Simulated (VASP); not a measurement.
Output of a VASP run:

File OSZICAR:
```
       N       E                     dE             d eps       ncg     rms          rms(c)
DAV:   1     0.229929273034E+03    0.22993E+03   -0.11351E+04   864   0.129E+03
DAV:   2     0.136610766511E+02   -0.21627E+03   -0.21111E+03   982   0.321E+02
DAV:   3    -0.862530324949E+01   -0.22286E+02   -0.21686E+02  1122   0.108E+02
DAV:   4    -0.948071658977E+01   -0.85541E+00   -0.85400E+00  1142   0.249E+01
DAV:   5    -0.949871764600E+01   -0.18001E-01   -0.18000E-01  1082   0.323E+00    0.371E+00
DAV:   6    -0.934373840409E+01    0.15498E+00   -0.39331E-01  1104   0.483E+00    0.243E+00
DAV:   7    -0.933729867817E+01    0.64397E-02   -0.15545E-01  1044   0.220E+00    0.936E-01
DAV:   8    -0.933731158186E+01   -0.12904E-04   -0.21058E-02   940   0.139E+00    0.214E-01
DAV:   9    -0.933737719803E+01   -0.65616E-04   -0.22309E-03   932   0.390E-01    0.877E-02
DAV:  10    -0.933743190721E+01   -0.54709E-04   -0.24387E-04   926   0.137E-01    0.236E-02
DAV:  11    -0.933743910096E+01   -0.71937E-05   -0.29552E-05  1054   0.346E-02    0.118E-02
DAV:  12    -0.933743896339E+01    0.13757E-06   -0.72594E-06   980   0.193E-02    0.247E-03
DAV:  13    -0.933743902897E+01   -0.65582E-07   -0.56008E-07   996   0.451E-03
   1 F= -.93374390E+01 E0= -.93374390E+01  d E =-.319223E-12
```

### OUTCAR
```
------------------------ aborting loop because EDIFF is reached ----------------------------------------
  FORCE on cell =-STRESS in cart. coord.  units (eV):
  Direction    XX          YY          ZZ          XY          YZ          ZX
  --------------------------------------------------------------------------------------
  Total       -0.0091742     -0.0091742     -0.0160896      0.0000000      0.0000000     -0.0000000
  in kB       -0.1171627     -0.1171627     -0.2054782      0.0000000      0.0000000     -0.0000000
  external PRESSURE =      -0.1466012 kB  Pullay stress =       0.0000000 kB
  volume of cell :      125.46
      direct lattice vectors                 reciprocal lattice vectors
     2.269381972 -3.930685033  0.000000000     0.220324303 -0.127204290  0.000000000
     2.269381972  3.930685033  0.000000000     0.220324303  0.127204290  0.000000000
     0.000000000  0.000000000  7.032076188     0.000000000  0.000000000  0.142205513
  FREE ENERGIE OF THE ION-ELECTRON SYSTEM (eV)
  ---------------------------------------------------
  free  energy   TOTEN  =        -9.3374390290 eV

  energy  without entropy=       -9.3374390290  energy(sigma->0) =       -9.33743903
```
(Selected blocks of OUTCAR.)

### POSCAR
```
PbI2
1
    2.2693819716    -3.9306850332    -0.0000000000
    2.2693819716     3.9306850332    -0.0000000000
   -0.0000000000    -0.0000000000     7.0320761878
Pb I
1 2
Direct
  0.0000000000   0.0000000000   0.0000000000
  0.3333330000   0.6666670000   0.2655665691
  0.6666670000   0.3333330000   0.7344334309
```

Question: Write an INCAR and KPOINTS that could have produced this output.

Answer: Several could match; the one computed here: the input of the run itself, PBEsol GGA, plane waves, VASP's PBE PAW potentials (set 64).

### INCAR
```
SYSTEM = PbI2
PREC = Accurate
ENCUT = 480
EDIFF = 1E-7
NELM = 100
ALGO = Normal
LREAL = .FALSE.
LASPH = .TRUE.
ISMEAR = 0
SIGMA = 0.05
GGA = PS
LMAXMIX = 4
LWAVE = .FALSE.
LCHARG = .FALSE.
ISIF = 2
```

File KPOINTS:
```
Automatic
0
Gamma
  6 6 4
0 0 0
```

POTCAR, in this order: Pb_d I (PBE.64 set). Program: vasp_std.

Without a dispersion term in the relaxation, distances and binding between the weakly bound layers, chains or molecules are unreliable, and so is what depends on them.

The compound is PbI2 in the 1T layered structure. It was relaxed first.
